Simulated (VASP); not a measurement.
Level of theory: PBE GGA, VASP's PBE PAW potentials (set 64) (plane waves; VASP).

Input for VASP

File POSCAR:
```
NiO
1
    4.1800000000     2.0900000000     2.0900000000
    2.0900000000     4.1800000000     2.0900000000
    2.0900000000     2.0900000000     4.1800000000
Ni O
2 2
Direct
  0.0000000000   0.0000000000   0.0000000000
  0.5000000000   0.5000000000   0.5000000000
  0.2500000000   0.2500000000   0.2500000000
  0.7500000000   0.7500000000   0.7500000000
```

**INCAR**
```
SYSTEM = NiO
PREC = Accurate
ENCUT = 520
EDIFF = 1E-6
NELM = 100
ALGO = Normal
LREAL = .FALSE.
LASPH = .TRUE.
ISMEAR = 0
SIGMA = 0.05
GGA = PE
LMAXMIX = 4
ISPIN = 2
MAGMOM = 2.0 -2.0 0.0 0.0
LORBIT = 10
LWAVE = .FALSE.
LCHARG = .FALSE.
ISIF = 2
NUPDOWN = 0
```

KPOINTS:
```
Automatic mesh
0
Gamma
8 8 8
0 0 0
```

POTCAR, in this order: Ni O (PBE.64 set). Program: vasp_std.

Q: What does the run give for the energy per atom (σ→0), pressure?

A: 
| Property | Value |
|---|---|
| energy per atom (σ→0) | -5.871 eV/atom |
| pressure | 1.61 GPa |

File OSZICAR:
```
...
DAV:  10    -0.234856645144E+02   -0.17070E-01   -0.70801E-02  6760   0.367E+00    0.586E-01
DAV:  11    -0.234846574843E+02    0.10070E-02   -0.69730E-03  8000   0.224E+00    0.133E-01
DAV:  12    -0.234849344318E+02   -0.27695E-03   -0.26954E-03  7392   0.579E-01    0.751E-02
DAV:  13    -0.234849046822E+02    0.29750E-04   -0.11935E-04  7296   0.135E-01    0.343E-02
DAV:  14    -0.234849084514E+02   -0.37692E-05   -0.85653E-05  7704   0.878E-02    0.256E-02
DAV:  15    -0.234849059668E+02    0.24845E-05   -0.88907E-06  5728   0.420E-02    0.112E-02
DAV:  16    -0.234849056267E+02    0.34008E-06   -0.67882E-06  5892   0.323E-02
   1 F= -.23484906E+02 E0= -.23484906E+02  d E =-.629897E-15  mag=     0.0000
```

The compound is NiO in the rock salt, AFM-II order structure. The cell was not relaxed at this level. The run is one of a series of settings (NUPDOWN = 0 against the base run), some of them coarse on purpose.
